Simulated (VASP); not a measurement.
BeO (wurtzite): the mBJ gap over mesh and path against the volume, with shape and ions relaxed at each volume; LDA's own equilibrium is at 6.668 Å³/atom. VASP (PAW), 520 eV cut-off, 11×11×6 Γ-centred mesh, Gaussian smearing of 0.050 eV, potentials Be O. mBJ is a potential without an energy functional, so only the levels count. Fit the value as a straight line in ln V.

| V (Å³/atom) | mBJ gap over mesh and path (eV) |
|---|---|
| 5.867 | 11.450 |
| 6.067 | 11.032 |
| 6.268 | 10.641 |
| 6.468 | 10.271 |
| 6.668 | 9.922 |
| 6.868 | 9.591 |

Task: Fit the rows as the text says and predict the value at 7.068.

Result: The slope against ln V is -11.79 eV, the volume deformation potential of this gap. The line misses the rows by up to 0.017 and gives 9.237 at 7.068. The run gave 9.278, +0.041 from the line.

Left out are failed runs and those whose mesh is unfit for this quantity.

The compound is BeO in the wurtzite structure.
